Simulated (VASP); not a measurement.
Calculation: LDA (Ceperley-Alder, Perdew-Zunger), VASP's LDA PAW potentials (set 64) (plane waves; VASP).

VASP input:

KPOINTS:
```
Automatic mesh
0
Gamma
9 9 6
0 0 0
```

### POSCAR
```
RbAlF4
1
    3.6411500000     0.0000000000     0.0000000000
    0.0000000000     3.6411500000     0.0000000000
    0.0000000000     0.0000000000     6.2639100000
Rb Al F
1 1 4
Direct
  0.0000000000   0.0000000000   0.0000000000
  0.5000000000   0.5000000000   0.5000000000
  0.5000000000   0.5000000000   0.7816300000
  0.5000000000   0.5000000000   0.2183700000
  0.5000000000   0.0000000000   0.5000000000
  0.0000000000   0.5000000000   0.5000000000
```

**INCAR**
```
ISMEAR=0   # Gaussian
LCHARG=F
PREC=Accurate
SIGMA=0.01   # width (eV)
SYSTEM=RbAlF4
EDIFF=1E-6
LREAL=F   # projection in real space or not
LASPH=T
ENCUT=400
ISIF=2   # forces and stress, cell fixed
LWAVE=F
ALGO=Normal   # blocked Davidson
LMAXMIX=4
NELM=100
```

POTCAR, in this order: Rb_sv Al F (LDA.64 set). Program: vasp_std.

Output of the run:

### OSZICAR
```
       N       E                     dE             d eps       ncg     rms          rms(c)
DAV:   1     0.229704757519E+03    0.22970E+03   -0.20125E+04  2888   0.130E+03
DAV:   2    -0.277341328590E+02   -0.25744E+03   -0.25101E+03  3408   0.309E+02
DAV:   3    -0.376769192876E+02   -0.99428E+01   -0.99248E+01  3720   0.703E+01
DAV:   4    -0.379101514146E+02   -0.23323E+00   -0.23320E+00  4288   0.837E+00
DAV:   5    -0.379120290199E+02   -0.18776E-02   -0.18776E-02  3720   0.697E-01    0.962E+00
DAV:   6    -0.353984172843E+02    0.25136E+01   -0.10469E+01  3160   0.246E+01    0.424E+00
DAV:   7    -0.353220299154E+02    0.76387E-01   -0.50657E-01  3640   0.449E+00    0.229E+00
DAV:   8    -0.352715458802E+02    0.50484E-01   -0.78448E-02  3456   0.244E+00    0.551E-01
DAV:   9    -0.352656214047E+02    0.59245E-02   -0.17757E-02  3816   0.104E+00    0.169E-01
DAV:  10    -0.352658166817E+02   -0.19528E-03   -0.22123E-03  3592   0.358E-01    0.915E-02
DAV:  11    -0.352658695747E+02   -0.52893E-04   -0.47087E-04  3824   0.212E-01    0.283E-02
DAV:  12    -0.352658566781E+02    0.12897E-04   -0.10102E-04  3280   0.858E-02    0.577E-03
DAV:  13    -0.352658573463E+02   -0.66816E-06   -0.11689E-05  3392   0.251E-02    0.445E-03
DAV:  14    -0.352658571230E+02    0.22331E-06   -0.15970E-06  1904   0.123E-02
   1 F= -.35265857E+02 E0= -.35265857E+02  d E =-.990377E-59
```

### OUTCAR
```
------------------------ aborting loop because EDIFF is reached ----------------------------------------
  FORCE on cell =-STRESS in cart. coord.  units (eV):
  Direction    XX          YY          ZZ          XY          YZ          ZX
  --------------------------------------------------------------------------------------
  Total       -5.6721944     -5.6721944     -5.5955105      0.0000000     -0.0000000     -0.0000000
  in kB     -109.4306660   -109.4306660   -107.9512436      0.0000000     -0.0000000     -0.0000000
  external PRESSURE =    -108.9375252 kB  Pullay stress =       0.0000000 kB
  volume of cell :       83.05
      direct lattice vectors                 reciprocal lattice vectors
     3.641150000  0.000000000  0.000000000     0.274638507  0.000000000  0.000000000
     0.000000000  3.641150000  0.000000000     0.000000000  0.274638507  0.000000000
     0.000000000  0.000000000  6.263910000     0.000000000  0.000000000  0.159644695
 POSITION                                       TOTAL-FORCE (eV/Angst)
 -----------------------------------------------------------------------------------
      0.00000      0.00000      0.00000        -0.000000      0.000000      0.000000
      1.82058      1.82058      3.13196        -0.000000      0.000000      0.000000
      1.82058      1.82058      4.89606         0.000000     -0.000000      0.057905
      1.82058      1.82058      1.36785        -0.000000     -0.000000     -0.057905
      1.82058      0.00000      3.13196        -0.000000      0.000000      0.000000
      0.00000      1.82058      3.13196        -0.000000      0.000000      0.000000
 -----------------------------------------------------------------------------------
    total drift:                                0.000000     -0.000000      0.000000
  FREE ENERGIE OF THE ION-ELECTRON SYSTEM (eV)
  ---------------------------------------------------
  free  energy   TOTEN  =       -35.2658571230 eV

  energy  without entropy=      -35.2658571230  energy(sigma->0) =      -35.26585712
```
(Selected blocks of OUTCAR.)

At this cut-off the stress carries a Pulay error, which pulls relaxed volumes low.

The structure comes from a computed database's RbAlF4 entry (P4/mmm); how it stands against other phases isn't given here. The cell was not relaxed at this level.
